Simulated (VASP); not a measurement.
Computed with PBE GGA, VASP's PBE PAW potentials (set 64) (plane waves; VASP).

VASP input:

### POSCAR
```
HfN
1
    0.0000000000     2.2600000000     2.2600000000
    2.2600000000     0.0000000000     2.2600000000
    2.2600000000     2.2600000000     0.0000000000
Hf N
1 1
Direct
  0.0131390000  -0.0175390000   0.0016470000
  0.4868610000   0.5175390000   0.4983530000
```

**KPOINTS**
```
kpoints
0
G
 10 10 10
0 0 0
```

### INCAR
```
ALGO=Normal
EDIFF=1E-6
ENCUT=400
GGA=PE
ISIF=2
ISMEAR=0
LASPH=.TRUE.
LCHARG=.FALSE.
LMAXMIX=6
LREAL=.FALSE.
LWAVE=.FALSE.
NELM=100
PREC=Accurate
SIGMA=0.272
SYSTEM=HfN
```

POTCAR, in this order: Hf_pv N (PBE.64 set). Program: vasp_std.

Output of the run:

File OSZICAR:
```
       N       E                     dE             d eps       ncg     rms          rms(c)
DAV:   1     0.302178799057E+02    0.30218E+02   -0.71470E+03 11136   0.105E+03
DAV:   2    -0.228907950973E+02   -0.53109E+02   -0.50368E+02 14432   0.222E+02
DAV:   3    -0.246724779999E+02   -0.17817E+01   -0.17618E+01 14172   0.355E+01
DAV:   4    -0.246875313403E+02   -0.15053E-01   -0.14927E-01 13109   0.331E+00
DAV:   5    -0.246878020182E+02   -0.27068E-03   -0.27029E-03 14687   0.301E-01    0.498E+01
DAV:   6    -0.217951236150E+02    0.28927E+01   -0.15466E+01 12570   0.274E+01    0.416E+01
DAV:   7    -0.217267589723E+02    0.68365E-01   -0.62849E-01 12915   0.727E+00    0.262E+01
DAV:   8    -0.217125517473E+02    0.14207E-01   -0.10887E-01 12984   0.313E+00    0.534E+00
DAV:   9    -0.217047440290E+02    0.78077E-02   -0.44365E-02 13176   0.145E+00    0.147E+00
DAV:  10    -0.217043559598E+02    0.38807E-03   -0.24639E-03 13053   0.436E-01    0.133E-01
DAV:  11    -0.217043687486E+02   -0.12789E-04   -0.82967E-05 13798   0.998E-02    0.695E-02
DAV:  12    -0.217043653360E+02    0.34126E-05   -0.98554E-06 12907   0.290E-02    0.174E-02
DAV:  13    -0.217043652079E+02    0.12804E-06   -0.44091E-07  6903   0.746E-03
   1 F= -.21704365E+02 E0= -.21691585E+02  d E =-.255598E-01
```

OUTCAR:
```
------------------------ aborting loop because EDIFF is reached ----------------------------------------
  FORCE on cell =-STRESS in cart. coord.  units (eV):
  Direction    XX          YY          ZZ          XY          YZ          ZX
  --------------------------------------------------------------------------------------
  Total        0.2374785      0.2001385     -0.0202704      0.0562642      0.0164211     -0.0175434
  in kB       16.4808471     13.8894775     -1.4067509      3.9046979      1.1396153     -1.2174980
  external PRESSURE =       9.6545246 kB  Pullay stress =       0.0000000 kB
  volume of cell :       23.09
      direct lattice vectors                 reciprocal lattice vectors
     0.000000000  2.260000000  2.260000000    -0.221238938  0.221238938  0.221238938
     2.260000000  0.000000000  2.260000000     0.221238938 -0.221238938  0.221238938
     2.260000000  2.260000000  0.000000000     0.221238938  0.221238938 -0.221238938
 POSITION                                       TOTAL-FORCE (eV/Angst)
 -----------------------------------------------------------------------------------
      2.22408      0.03342      2.25006         0.831995     -0.772911      0.228001
      2.29592      2.22658      2.26994        -0.831995      0.772911     -0.228001
 -----------------------------------------------------------------------------------
    total drift:                               -0.000016      0.000021     -0.000060
  FREE ENERGIE OF THE ION-ELECTRON SYSTEM (eV)
  ---------------------------------------------------
  free  energy   TOTEN  =       -21.7043652079 eV

  energy  without entropy=      -21.6788054524  energy(sigma->0) =      -21.69158533
```
(Selected blocks of OUTCAR.)

At this cut-off the stress carries a Pulay error, which pulls relaxed volumes low.

The structure is a typed HfN crystal (Fm-3m). The cell was not relaxed at this level, atoms are displaced from their ideal sites. The electron count is odd and the run is not spin-polarised, which forces a metal.
